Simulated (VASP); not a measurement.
# NbWS4 (P-6m2) in VASP: notebook

Runs on NbWS4. Level: PBE. Tasks: relaxation of cell and atoms.

Program: VASP 6.6.1. These are calculated values, not measurements. Logs are shortened: lines on timing, memory, paths and dates and some standing lists are left out, and cuts for length are marked.

### 1 The crystal as given

Symmetry: P-6m2, No. 187, hexagonal system. The conventional cell has a = 3.268 Å, b = 3.268 Å, c = 13.286 Å, α = 90.00°, β = 90.00°, γ = 120.00°. Nb (site symmetry -6m2) is surrounded by 6 S at 2.46 Å. W (site symmetry -6m2) is surrounded by 6 S at 2.44 Å. S (site symmetry 3m) has 3 Nb at 2.46 Å as nearest neighbours. Around S (site symmetry 3m) lie 3 W at 2.44 Å.

The cell was built by a generator and needn't be a form met in nature.

### 2 Relaxation of cell and atoms, PBE

INCAR reads:

```
SYSTEM = NbWS4
PREC = Accurate
ENCUT = 520
EDIFF = 1E-6
ISMEAR = 0
SIGMA = 0.1
LREAL = .FALSE.
LASPH = .TRUE.
NELM = 120
ALGO = Normal
ISIF = 3
LWAVE = .FALSE.
LCHARG = .FALSE.
GGA = PE
IBRION = 2
NSW = 90
EDIFFG = -0.01
KPAR = 4
```

KPOINTS reads:

```
regular mesh
0
G
  10 10 4
  0 0 0
```

POSCAR reads:

```
NbWS4
1.0
    3.2679259500      0.0000000000      0.0000000000
   -1.6339629700      2.8301068900      0.0000000000
    0.0000000000      0.0000000000     13.2860000000
Nb W S
1 1 4
Direct
    0.0000000000      0.0000000000      0.0000000000
    0.3333333300      0.6666666700      0.5000000000
    0.3333333300      0.6666666700      0.1191479800
    0.3333333300      0.6666666700      0.8808520200
    0.0000000000      0.0000000000      0.3838627100
    0.0000000000      0.0000000000      0.6161372900
```

Potentials or basis: VASP PAW PBE potentials, release 64 (Nb_sv, W_sv, S).

On the command line:

```
cat potpaw_PBE.64/Nb_sv/POTCAR potpaw_PBE.64/W_sv/POTCAR potpaw_PBE.64/S/POTCAR > POTCAR
mpirun -np 4 vasp_std > vasp.out
```

OUTCAR:

```text
SYSTEM = NbWS4
   PREC = Accurate
   ENCUT = 520
   EDIFF = 1E-6
   ISMEAR = 0
   LREAL = .FALSE.
   LASPH = .TRUE.
   NELM = 120
   ISIF = 3
   GGA = PE
   IBRION = 2
   NSW = 90
   EDIFFG = -0.01

 ion  position               nearest neighbor table
   1  0.000  0.000  0.000-   3 2.46   4 2.46   3 2.46   4 2.46   3 2.46   4 2.46
   2  0.333  0.667  0.500-   5 2.44   6 2.44   5 2.44   6 2.44   5 2.44   6 2.44
   3  0.333  0.667  0.119-   1 2.46   1 2.46   1 2.46
   4  0.333  0.667  0.881-   1 2.46   1 2.46   1 2.46
   5  0.000  0.000  0.384-   2 2.44   2 2.44   2 2.44
   6  0.000  0.000  0.616-   2 2.44   2 2.44   2 2.44

  LATTYP: Found a hexagonal cell.
 ALAT       =     3.2679259500
 C/A-ratio  =     4.0655755985

  Lattice vectors:

 A1 = (   3.2679259500,   0.0000000000,   0.0000000000)
 A2 = (  -1.6339629700,   2.8301068900,   0.0000000000)
 A3 = (   0.0000000000,   0.0000000000,  13.2860000000)

Analysis of symmetry for initial positions (statically):
=====================================================================
 Subroutine PRICEL returns:
 Original cell was already a primitive cell.

 Routine SETGRP: Setting up the symmetry group for a
 hexagonal supercell.

 Subroutine GETGRP returns: Found 12 space group operations
 (whereof 12 operations were pure point group operations)
 out of a pool of 24 trial point group operations.

The static configuration has the point symmetry D_3h.

Analysis of symmetry for dynamics (positions and initial velocities):
=====================================================================
 Subroutine PRICEL returns:
 Original cell was already a primitive cell.

 Routine SETGRP: Setting up the symmetry group for a
 hexagonal supercell.

 Subroutine GETGRP returns: Found 12 space group operations
 (whereof 12 operations were pure point group operations)
 out of a pool of 24 trial point group operations.

The dynamic configuration has the point symmetry D_3h.

 Subroutine INISYM returns: Found 12 space group operations
 (whereof 12 operations are pure point group operations),
 and found     1 'primitive' translations

----------------------------------------------------------------------------------------

                                     Primitive cell

  volume of cell :     122.8766

  direct lattice vectors                    reciprocal lattice vectors
     3.267925950  0.000000000  0.000000000     0.306004486  0.176671772  0.000000000
    -1.633962970  2.830106890  0.000000000     0.000000000  0.353343545  0.000000000
     0.000000000  0.000000000 13.286000000     0.000000000  0.000000000  0.075267199

  length of vectors
     3.267925950  3.267925947 13.286000000     0.353343544  0.353343545  0.075267199

  position of ions in fractional coordinates (direct lattice)
     0.000000000  0.000000000  0.000000000
     0.333333330  0.666666670  0.500000000
     0.333333330  0.666666670  0.119147980
     0.333333330  0.666666670  0.880852020
     0.000000000  0.000000000  0.383862710
     0.000000000  0.000000000  0.616137290

  ion indices of the primitive-cell ions
   primitive index   ion index
                 1           1
                 2           2
                 3           3
                 4           4
                 5           5
                 6           6

----------------------------------------------------------------------------------------

 KPOINTS: regular mesh

Automatic generation of k-mesh.
 Grid dimensions read from file:
 generate k-points for:   10   10    4

 Generating k-lattice:

  Cartesian coordinates                     Fractional coordinates (reciprocal lattice)
     0.030600449  0.017667177  0.000000000     0.100000000 -0.000000000  0.000000000
     0.000000000  0.035334354  0.000000000     0.000000000  0.100000000  0.000000000
     0.000000000  0.000000000  0.018816800     0.000000000  0.000000000  0.250000000

  Length of vectors
     0.035334354  0.035334354  0.018816800

  Shift w.r.t. Gamma in fractional coordinates (k-lattice)
     0.000000000  0.000000000  0.000000000

 Subroutine IBZKPT returns following result:
 ===========================================

 Found     42 irreducible k-points:

 Following reciprocal coordinates:
            Coordinates               Weight
  0.000000  0.000000  0.000000      1.000000
  0.100000  0.000000  0.000000      6.000000
  0.200000  0.000000  0.000000      6.000000
  0.300000 -0.000000  0.000000      6.000000
  0.400000  0.000000  0.000000      6.000000
  0.500000  0.000000  0.000000      3.000000
[... 16 lines left out ...]
  0.300000  0.100000  0.250000     24.000000
  0.400000  0.100000  0.250000     24.000000
 [... further k-points ...]
   k-points           NKPTS =     42   k-points in BZ     NKDIM =     42   number of bands    NBANDS=     30
   number of dos      NEDOS =    301   number of ions     NIONS =      6
   total plane-waves  NPLWV =  57600
   dimension x,y,z NGX =    24 NGY =   24 NGZ =  100
   dimension x,y,z NGXF=    48 NGYF=   48 NGZF=  200
   ions per type =               1   1   4
   NGX,Y,Z   is equivalent  to a cutoff of  12.21, 12.21, 12.51 a.u.
   NGXF,Y,Z  is equivalent  to a cutoff of  24.42, 24.42, 25.03 a.u.
 SYSTEM =  NbWS4
   PREC   = accura    normal or accurate (medium, high low for compatibility)
   ISTART =      0    job   : 0-new  1-cont  2-samecut
   ICHARG =      2    charge: 1-file 2-atom 10-const
   ISPIN  =      1    spin polarized calculation?
   LNONCOLLINEAR =      F non collinear calculations
   LSORBIT =      F    spin-orbit coupling
   LASPH  =      T    aspherical Exc in radial PAW
   ENCUT  =  520.0 eV  38.22 Ry    6.18 a.u.   6.08  6.08 24.70*2*pi/ulx,y,z
   NELM   =    120;   NELMIN=  2; NELMDL= -5     # of ELM steps
   EDIFF  = 0.1E-05   stopping-criterion for ELM
   LREAL  =      F    real-space projection
   EDIFFG = -.1E-01   stopping-criterion for IOM
   NSW    =     90    number of steps for IOM
   IBRION =      2    ionic relax: 0-MD 1-quasi-New 2-CG
   NFREE  =      1    steps in history (QN), initial steepest desc. (CG)
   ISIF   =      3    stress and relaxation
   ISYM   =      2    0-nonsym 1-usesym 2-fastsym
   POTIM  = 0.5000    time-step for ionic-motion
   TEBEG  =    0.0;   TEEND  =   0.0 temperature during run
   PSTRESS=    0.0 pullay stress
   NELECT =      51.0000    total number of electrons
   NUPDOWN=      -1.0000    fix difference up-down
   EMIN   =  10.00;   EMAX   =-10.00  energy-range for DOS
   EFERMI =   0.00;   METHOD = LEGACY
   ISMEAR =     0;   SIGMA  =   0.10  broadening in eV -4-tet -1-fermi 0-gaus
   EFERMI_NEDOS =   21; number of points for ismear=-14 and -15
   IALGO  =     38    algorithm
   IMIX   =      4    mixing-type and parameters
     AMIX     =   0.40;   BMIX     =  1.00
     AMIX_MAG =   1.60;   BMIX_MAG =  1.00
  volume/ion in A,a.u.               =      20.48       138.20
  Fermi-wavevector in a.u.,A,eV,Ry     =   1.221167  2.307671 20.289678  1.491249
  Thomas-Fermi vector in A             =   2.356359
   LORBIT       =      0    0 simple, 1 ext, 2 COOP (PROOUT), +10 PAW based schemes
   GGA     = PE    functional components
   LHFCALC =     F    Hartree Fock is set to
   AEXX    =    0.0000 exact exchange contribution
   IVDW    =     0    specifies the selected vdW correction
   LEPSILON=     F    determine dielectric tensor
   LRPA    =     F    only Hartree local field effects (RPA)
 conjugate gradient relaxation of ions
 non-spin polarized calculation
 Gauss-broadening in eV      SIGMA  =   0.10
  energy-cutoff  :      520.00
  volume of cell :      122.88
 maximum number of plane-waves:      3352
   NGX = 13   NGY = 13   NGZ = 49

--------------------------------------- Ionic step        1  -------------------------------------------

 number of electron      50.9999999 magnetization

 Free energy of the ion-electron system (eV)
  ---------------------------------------------------
  ext. energy  EPLUGINS =         0.00000000
  ---------------------------------------------------
  free energy    TOTEN  =       -45.22598976 eV

  energy without entropy =      -45.21010154  energy(sigma->0) =      -45.21804565

------------------------ aborting loop because EDIFF is reached ----------------------------------------

  FORCE on cell =-STRESS in cart. coord.  units (eV):
  Direction    XX          YY          ZZ          XY          YZ          ZX
  --------------------------------------------------------------------------------------
  -------------------------------------------------------------------------------------
  Total       -0.1736343     -0.1736343      0.3001783     -0.0000000      0.0000000     -0.0000000
  in kB       -2.2640025     -2.2640025      3.9139977     -0.0000000      0.0000000     -0.0000000
  external PRESSURE =      -0.2046691 kB  Pullay stress =       0.0000000 kB
[... 101 lines left out ...]
  FREE ENERGIE OF THE ION-ELECTRON SYSTEM (eV)
  ---------------------------------------------------
  free  energy   TOTEN  =       -45.2268235566 eV

  energy  without entropy=      -45.2118323108  energy(sigma->0) =      -45.21932793

 E-fermi :   5.4835     XC(G=0): -10.0009

 val. band max:        5.4563070239   @ k =   0.1000   0.0000   0.5000
 cond. band min:       5.4855550818   @ k =   0.4000   0.1000   0.0000
 fundamental gap:      0.0292480579
 Fermi energy:         5.4835468648

 k-point     1 :       0.0000    0.0000    0.0000
  band No.  band energies     occupation
      1     -68.9247      2.00000
      2     -49.3526      2.00000
      3     -33.1089      2.00000
      4     -33.0282      2.00000
      5     -33.0282      2.00000
      6     -25.4676      2.00000
[... 781 lines left out ...]
     29       8.6363      0.00000
     30       9.1139      0.00000

 [... further k-points ...]

[... ionic steps 4 to 19 ...]

--------------------------------------- Ionic step       20  -------------------------------------------

 number of electron      51.0000002 magnetization

------------------------ aborting loop because EDIFF is reached ----------------------------------------

  FORCE on cell =-STRESS in cart. coord.  units (eV):
  Direction    XX          YY          ZZ          XY          YZ          ZX
  --------------------------------------------------------------------------------------
  -------------------------------------------------------------------------------------
  Total        0.1078401      0.1078401      0.1607353      0.0000000     -0.0000000     -0.0000000
  in kB        1.3823725      1.3823725      2.0604222      0.0000000     -0.0000000     -0.0000000
  external PRESSURE =       1.6083891 kB  Pullay stress =       0.0000000 kB
[... 65 lines left out ...]
  energy  without entropy=      -45.2135486333  energy(sigma->0) =      -45.22108521

--------------------------------------- Ionic step       22  -------------------------------------------

 number of electron      51.0000002 magnetization

 Free energy of the ion-electron system (eV)
  ---------------------------------------------------
  ext. energy  EPLUGINS =         0.00000000
  ---------------------------------------------------
  free energy    TOTEN  =       -45.22864763 eV

  energy without entropy =      -45.21362561  energy(sigma->0) =      -45.22113662

 E-fermi :   5.2774     XC(G=0):  -9.8748

 val. band max:        5.2363803960   @ k =   0.1000   0.0000   0.5000
 cond. band min:       5.2807663425   @ k =   0.4000   0.1000   0.0000
 fundamental gap:      0.0443859465
 Fermi energy:         5.2774258499

 k-point     1 :       0.0000    0.0000    0.0000
  band No.  band energies     occupation
      1     -69.1161      2.00000
      2     -49.5587      2.00000
      3     -33.2987      2.00000
      4     -33.2184      2.00000
      5     -33.2184      2.00000
      6     -25.6747      2.00000
[... 781 lines left out ...]
     29       8.4327      0.00000
     30       8.9193      0.00000

 [... further k-points ...]

------------------------ aborting loop because EDIFF is reached ----------------------------------------

  FORCE on cell =-STRESS in cart. coord.  units (eV):
  Direction    XX          YY          ZZ          XY          YZ          ZX
  --------------------------------------------------------------------------------------
  -------------------------------------------------------------------------------------
  Total       -0.0125926     -0.0125926      0.0040830     -0.0000000     -0.0000000     -0.0000000
  in kB       -0.1609591     -0.1609591      0.0521890     -0.0000000     -0.0000000     -0.0000000
  external PRESSURE =      -0.0899097 kB  Pullay stress =       0.0000000 kB
[... 21 lines left out ...]
  FREE ENERGIE OF THE ION-ELECTRON SYSTEM (eV)
  ---------------------------------------------------
  free  energy   TOTEN  =       -45.2286476336 eV

  energy  without entropy=      -45.2136256061  energy(sigma->0) =      -45.22113662

 reached required accuracy - stopping structural energy minimisation
```

Wall time 4.1 min (4 MPI ranks of Intel Xeon 6975P-C (Granite Rapids), shared host); peak memory 0.35 GiB.

Results:

```yaml
Free_energy: -45.2286 eV
Relaxed_volume: 20.89 Å³/atom
Relaxed_cell: a = 3.264 Å, b = 3.264 Å, c = 13.587 Å, α = 90.00°, β = 90.00°, γ = 120.00°
Space_group_after_relaxing_to_0.05_Å: P-6m2 (No. 187)
Energy_gained_by_relaxing: 0.4 meV/atom
Ionic_steps: 22
Pressure_after_relaxing: 0.0 GPa
Largest_force_after_relaxing: 0.009 eV/Å
Band_gap_on_the_k_mesh: none (metal or under the smearing width)
```

Forces on the atoms (eV/Å):
```
Nb   0.000  0.000  0.000
W    0.000  0.000  0.000
S    0.000  0.000 -0.009
S    0.000  0.000  0.009
S    0.000  0.000 -0.002
S    0.000  0.000  0.002
```

Step by step:
```
step  energy change (eV)  largest force (eV/Å)  pressure (GPa)  volume (Å³)
   1              0.0000                0.0695           -0.02       122.88
   2             -0.0008                0.0422           -0.05       122.83
   3             -0.0008                0.0413           -0.05       122.83
   4             -0.0008                0.0407           -0.05       122.83
   5             -0.0009                0.0103            0.18       122.71
   6             -0.0009                0.0085            0.10       122.76
   7             -0.0010                0.0167            0.10       122.85
   8             -0.0011                0.0411            0.07       123.14
   9             -0.0012                0.0461            0.03       123.24
  10             -0.0014                0.0577           -0.11       123.53
  11             -0.0014                0.0826           -0.39       124.12
  12             -0.0015                0.0675           -0.23       123.77
  13             -0.0015                0.0636           -0.22       123.80
  14             -0.0017                0.0534           -0.18       123.91
  15             -0.0020                0.0357           -0.12       124.12
  16             -0.0023                0.0520           -0.05       124.56
  17             -0.0023                0.0540           -0.03       124.62
  18             -0.0023                0.0570           -0.01       124.71
  19             -0.0024                0.0414            0.03       124.78
  20             -0.0025                0.0350            0.16       124.99
  21             -0.0026                0.0097            0.06       125.19
  22             -0.0027                0.0089           -0.01       125.35
```

Final structure:
```
CELL_PARAMETERS angstrom
3.26379 0.00000 0.00000
-1.63190 2.82653 0.00000
0.00000 0.00000 13.58731
ATOMIC_POSITIONS crystal
Nb 0.00000 0.00000 0.00000
W 0.33333 0.66667 0.50000
S 0.33333 0.66667 0.11698
S 0.33333 0.66667 0.88302
S 0.00000 0.00000 0.38641
S 0.00000 0.00000 0.61359
```

Caveat: this functional lacks dispersion, which binds the layers, so the pressure and a relaxed spacing across them are unreliable.

### 3 Relaxation of cell and atoms, PBE

This run uses another cell than the first one, of 20.89 Å³/atom, 1.020 times its volume.

INCAR, as its differences from that of step 2:

```diff
@@ -3,3 +3,3 @@
 ENCUT = 520
-EDIFF = 1E-6
+EDIFF = 1E-7
 ISMEAR = 0
@@ -15,4 +15,5 @@
 IBRION = 2
-NSW = 90
-EDIFFG = -0.01
+NSW = 60
+EDIFFG = -0.005
+POTIM = 0.3
 KPAR = 4
```

KPOINTS is that of step 2.

POSCAR reads:

```
NbWS4                                   
1.0
    3.2637938543     -0.0000000000     -0.0000000000
   -1.6318969222      2.8265283902      0.0000000000
   -0.0000000000      0.0000000000     13.5873149651
  Nb              W               S             
     1     1     4
Direct
     0.0000000000000000    0.0000000000000000    0.0000000000000000
     0.3333333300000021    0.6666666699999979    0.5000000000000000
     0.3333333300000021    0.6666666699999979    0.1169793755197439
     0.3333333300000021    0.6666666699999979    0.8830206244802560
     0.0000000000000000    1.0000000000000000    0.3864130246885879
     0.0000000000000000    0.0000000000000000    0.6135869753114122
```

Potentials or basis: VASP PAW PBE potentials, release 64 (Nb_sv, W_sv, S).

On the command line:

```
cat potpaw_PBE.64/Nb_sv/POTCAR potpaw_PBE.64/W_sv/POTCAR potpaw_PBE.64/S/POTCAR > POTCAR
mpirun -np 4 vasp_std > vasp.out
```

Wall time 41 s (4 MPI ranks of Intel Xeon 6975P-C (Granite Rapids), shared host); peak memory 0.35 GiB.

The run converged. Its results:

```
Free energy                            : -45.2297 eV
Relaxed volume                         : 20.89 Å³/atom
Relaxed cell                           : a = 3.264 Å, b = 3.264 Å, c = 13.588 Å, α = 90.00°, β = 90.00°, γ = 120.00°
Space group after relaxing (to 0.05 Å) : P-6m2 (No. 187)
Energy gained by relaxing              : 0.0 meV/atom
Ionic steps                            : 2
Pressure after relaxing                : 0.0 GPa
Largest force after relaxing           : 0.004 eV/Å
Band gap on the k mesh                 : none (metal or under the smearing width)
```

Forces on the atoms (eV/Å):
```
Nb   0.000  0.000  0.000
W    0.000  0.000  0.000
S    0.000  0.000 -0.004
S    0.000  0.000  0.004
S    0.000  0.000 -0.001
S    0.000  0.000  0.001
```

Final structure:
```cif
data_structure
_symmetry_space_group_name_H-M 'P 1'
_symmetry_Int_Tables_number 1
_cell_length_a 3.2636
_cell_length_b 3.2636
_cell_length_c 13.5878
_cell_angle_alpha 90.000
_cell_angle_beta 90.000
_cell_angle_gamma 120.000
_cell_volume 125.33
loop_
_atom_site_label
_atom_site_type_symbol
_atom_site_fract_x
_atom_site_fract_y
_atom_site_fract_z
_atom_site_occupancy
Nb1 Nb 0.00000 0.00000 0.00000 1
W1 W 0.33333 0.66667 0.50000 1
S1 S 0.33333 0.66667 0.11696 1
S2 S 0.33333 0.66667 0.88304 1
S3 S 0.00000 0.00000 0.38641 1
S4 S 0.00000 0.00000 0.61359 1
```

Levels at points of the mesh, in eV from the Fermi level:
```csv
k point,band 23,band 24,band 25,band 26,band 27,band 28
"(0.00, 0.00, 0.00)",-1.06,-1.06,-0.10,0.86,2.45,2.45
"(0.50, 0.00, 0.00)",-1.63,-1.09,-0.86,-0.15,2.26,2.71
"(0.00, 0.00, 0.50)",-1.06,-1.06,0.13,0.81,2.45,2.45
"(0.50, 0.00, 0.50)",-1.64,-1.09,-0.86,-0.15,2.26,2.72
```

Caveat: this functional lacks dispersion, which binds the layers, so the pressure and a relaxed spacing across them are unreliable. Spin-orbit coupling is left out, which matters for the levels of W.
